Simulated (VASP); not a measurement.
# KCaF3 (P6_3/mmc) in VASP: further runs, part 2 of 2

VASP 6.6.1. The steps go on from the part before.

**4. Single point, r2SCAN**

This run uses another cell than the first one, of 18.58 Å³/atom.

Input file POSCAR:

```
KCaF3
1.0
    5.9533539199      0.0000000000      0.0000000000
   -2.9766769599      5.1557557324      0.0000000000
    0.0000000000      0.0000000000      6.0520070175
K Ca F
2 2 6
Direct
    0.3333333333      0.6666666667      0.7500000000
    0.6666666667      0.3333333333      0.2500000000
    0.0000000000      0.0000000000      0.5000000000
    0.0000000000      0.0000000000      0.0000000000
    0.1587327305      0.3174654610      0.2500000000
    0.8412672695      0.1587327305      0.7500000000
    0.8412672695      0.6825345390      0.7500000000
    0.1587327305      0.8412672695      0.2500000000
    0.6825345390      0.8412672695      0.2500000000
    0.3174654610      0.1587327305      0.7500000000
```

Input file INCAR.step1:

```
  PREC = Accurate
  ENCUT = 520
  ISMEAR = 0
  SIGMA = 0.02
  LREAL = F
  LASPH = T
  NELM = 100
  NBANDS = 51
  GGA = PE
  ALGO = Normal
  EDIFF = 1E-4
  LWAVE = T
  LCHARG = F
```

Input file INCAR.step2:

```
  PREC = Accurate
  ENCUT = 520
  EDIFF = 1E-7
  ISMEAR = 0
  SIGMA = 0.02
  LREAL = F
  LASPH = T
  NELM = 100
  ALGO = Normal
  ISIF = 2
  LWAVE = F
  LCHARG = F
  METAGGA = R2SCAN
  LMIXTAU = T
  NBANDS = 51
  ISTART = 1
```

Input file KPOINTS:

```
regular mesh
0
Gamma
  6 6 4
```

Potentials or basis: VASP PAW PBE potentials, release 64 (K_sv, Ca_sv, F).

Launch:

```
cat potpaw_PBE.64/K_sv/POTCAR potpaw_PBE.64/Ca_sv/POTCAR potpaw_PBE.64/F/POTCAR > POTCAR
cp INCAR.step1 INCAR
mpirun -np 1 vasp_std > vasp.out
cp INCAR.step2 INCAR
mpirun -np 1 vasp_std > vasp.out
```

OUTCAR:

```text
PREC = Accurate
   ENCUT = 520
   EDIFF = 1E-7
   ISMEAR = 0
   LREAL = F
   LASPH = T
   NELM = 100
   ISIF = 2
   METAGGA = R2SCAN
   ISTART = 1

 ion  position               nearest neighbor table
   1  0.333  0.667  0.750-
   2  0.667  0.333  0.250-
   3  0.000  0.000  0.500-   6 2.23   8 2.23   9 2.23  10 2.23   7 2.23   5 2.23   4 3.03   4 3.03

   4  0.000  0.000  0.000-   6 2.23   8 2.23   9 2.23  10 2.23   7 2.23   5 2.23   3 3.03   3 3.03

   5  0.159  0.317  0.250-   3 2.23   4 2.23
   6  0.841  0.159  0.750-   3 2.23   4 2.23
   7  0.841  0.683  0.750-   3 2.23   4 2.23
   8  0.159  0.841  0.250-   3 2.23   4 2.23
   9  0.683  0.841  0.250-   3 2.23   4 2.23
  10  0.317  0.159  0.750-   3 2.23   4 2.23

  LATTYP: Found a hexagonal cell.
 ALAT       =     5.9533539199
 C/A-ratio  =     1.0165710117

  Lattice vectors:

 A1 = (   5.9533539199,   0.0000000000,   0.0000000000)
 A2 = (  -2.9766769599,   5.1557557324,   0.0000000000)
 A3 = (   0.0000000000,   0.0000000000,   6.0520070175)
[... 196 lines left out ...]

 k-point     1 :       0.0000    0.0000    0.0000
  band No.  band energies     occupation
      1     -40.4006      2.00000
      2     -40.2703      2.00000
      3     -31.0480      2.00000
      4     -31.0423      2.00000
      5     -24.3544      2.00000
      6     -23.9122      2.00000
[... 1123 lines left out ...]
     50       7.1581      0.00000
     51       8.0006      0.00000

------------------------ aborting loop because EDIFF is reached ----------------------------------------

  FORCE on cell =-STRESS in cart. coord.  units (eV):
  Direction    XX          YY          ZZ          XY          YZ          ZX
  --------------------------------------------------------------------------------------
  -------------------------------------------------------------------------------------
  Total        0.2748957      0.2748957      0.7201917      0.0000000      0.0000000     -0.0000000
  in kB        2.3709646      2.3709646      6.2116250      0.0000000      0.0000000     -0.0000000
  external PRESSURE =       3.6511847 kB  Pullay stress =       0.0000000 kB

 VOLUME and BASIS-vectors are now :
 -----------------------------------------------------------------------------
  energy-cutoff  :      520.00
  volume of cell :      185.76
      direct lattice vectors                 reciprocal lattice vectors
     5.953353920  0.000000000  0.000000000     0.167972543  0.096978993  0.000000000
    -2.976676960  5.155755732  0.000000000     0.000000000  0.193957986  0.000000000
     0.000000000  0.000000000  6.052007018     0.000000000  0.000000000  0.165234442

 POSITION                                       TOTAL-FORCE (eV/Angst)
 -----------------------------------------------------------------------------------
     -0.00000      3.43717      4.53901         0.000000      0.000000      0.000000
      2.97668      1.71859      1.51300         0.000000      0.000000      0.000000
      0.00000      0.00000      3.02600         0.000000      0.000000      0.000000
      0.00000      0.00000      0.00000         0.000000      0.000000      0.000000
      0.00000      1.63677      1.51300         0.000000      0.096023     -0.000000
      4.53587      0.81839      4.53901        -0.083158      0.048011      0.000000
      2.97668      3.51898      4.53901        -0.000000     -0.096023      0.000000
     -1.55919      4.33737      1.51300         0.083158     -0.048011     -0.000000
      1.55919      4.33737      1.51300        -0.083158     -0.048011     -0.000000
      1.41749      0.81839      4.53901         0.083158      0.048011      0.000000
 -----------------------------------------------------------------------------------
    total drift:                               -0.000001      0.000000      0.000000

  FREE ENERGIE OF THE ION-ELECTRON SYSTEM (eV)
  ---------------------------------------------------
  free  energy   TOTEN  =       -79.6456326799 eV

  energy  without entropy=      -79.6456326799  energy(sigma->0) =      -79.64563268
```

OSZICAR.step1:

```text
N       E                     dE             d eps       ncg     rms          rms(c)
DAV:   1     0.821932768498E+03    0.82193E+03   -0.41968E+04  2142   0.152E+03
DAV:   2     0.909166779958E+01   -0.81284E+03   -0.79114E+03  2586   0.438E+02
DAV:   3    -0.523181873471E+02   -0.61410E+02   -0.61134E+02  2820   0.123E+02
DAV:   4    -0.555273846488E+02   -0.32092E+01   -0.32036E+01  3668   0.219E+01
DAV:   5    -0.556048372903E+02   -0.77453E-01   -0.77440E-01  2937   0.320E+00    0.142E+01
DAV:   6    -0.499723266977E+02    0.56325E+01   -0.23869E+01  2604   0.206E+01    0.556E+00
DAV:   7    -0.496558676983E+02    0.31646E+00   -0.13859E+00  2940   0.599E+00    0.338E+00
DAV:   8    -0.494618774481E+02    0.19399E+00   -0.56646E-01  2702   0.449E+00    0.630E-01
DAV:   9    -0.494671339056E+02   -0.52565E-02   -0.11216E-01  2987   0.160E+00    0.323E-01
DAV:  10    -0.494697451395E+02   -0.26112E-02   -0.10871E-02  3078   0.507E-01    0.119E-01
DAV:  11    -0.494701588398E+02   -0.41370E-03   -0.97900E-04  2620   0.167E-01    0.576E-02
DAV:  12    -0.494702334809E+02   -0.74641E-04   -0.13223E-04  1707   0.602E-02
   1 F= -.49470233E+02 E0= -.49470233E+02  d E =-.123166E-25
```

Wall time 11 min (1 thread of AMD EPYC 9R14 (Zen 4), shared host); peak memory 0.43 GiB.

Results:

```yaml
Free_energy: -79.6456 eV
Pressure: 0.4 GPa
Largest_force: 0.096 eV/Å
Band_gap_on_the_k_mesh: 6.60 eV
```

Forces in eV/Å, atoms in the order of the input:
```
K    0.000  0.000  0.000
K    0.000  0.000  0.000
Ca   0.000  0.000  0.000
Ca   0.000  0.000  0.000
F    0.000  0.096  0.000
F   -0.083  0.048  0.000
F    0.000 -0.096  0.000
F    0.083 -0.048  0.000
F   -0.083 -0.048  0.000
F    0.083  0.048  0.000
```

Levels at points of the mesh, in eV from the valence-band top:
| k point | band 36 | band 37 | band 38 | band 39 | band 40 | band 41 | band 42 | band 43 | band 44 | band 45 |
| --- | --- | --- | --- | --- | --- | --- | --- | --- | --- | --- |
| (0.00, 0.00, 0.00) | -0.29 | -0.25 | -0.11 | 0.00 | 0.00 | 6.60 | 9.05 | 9.05 | 9.19 | 9.68 |
| (0.50, 0.00, 0.00) | -0.49 | -0.45 | -0.41 | -0.22 | -0.04 | 8.15 | 8.42 | 9.22 | 9.63 | 9.72 |
| (0.00, 0.00, 0.50) | -0.18 | -0.05 | -0.05 | -0.05 | -0.05 | 8.07 | 8.07 | 9.35 | 9.35 | 9.35 |
| (0.50, 0.00, 0.50) | -0.48 | -0.46 | -0.46 | -0.09 | -0.09 | 8.87 | 8.87 | 9.38 | 9.38 | 9.57 |

Caveat: the PAW data sets were made with another functional, which shifts forces and pressure a little.

**5. Overview**

| cell | k mesh | smearing | gap on the mesh (eV) | pressure (GPa) | largest force (eV/Å) |
| --- | --- | --- | --- | --- | --- |
| a = 6.182, b = 6.182, c = 5.282 Å, angles 90.0, 90.0, 120.0°, 10 atoms, atomic positions A | 3 × 3 × 4 | gaussian 0.1 eV | 7.26 | 16.0 | 3.28 |
| a = 5.952, b = 5.952, c = 6.031 Å, angles 90.0, 90.0, 120.0°, 10 atoms, atomic positions B | 3 × 3 × 4 | gaussian 0.1 eV | 6.63 | 0.5 | 0.09 |
| a = 5.953, b = 5.953, c = 6.052 Å, angles 90.0, 90.0, 120.0°, 10 atoms, atomic positions B | 6 × 6 × 4 | gaussian 0.02 eV | 6.60 | 0.4 | 0.10 |

Alike in all rows: task single point; level r2SCAN; potentials or basis VASP PAW PBE potentials, release 64 (K_sv, Ca_sv, F); no spin polarisation; cutoff (eV) 520.

Caveats: the PAW data sets were made with another functional, which shifts forces and pressure a little; an odd mesh through Γ misses points on the zone boundary, where band edges can lie (at least some runs); the cell stands under pressure (at least some runs).

Absolute energies hang on the potentials; compare differences alone.
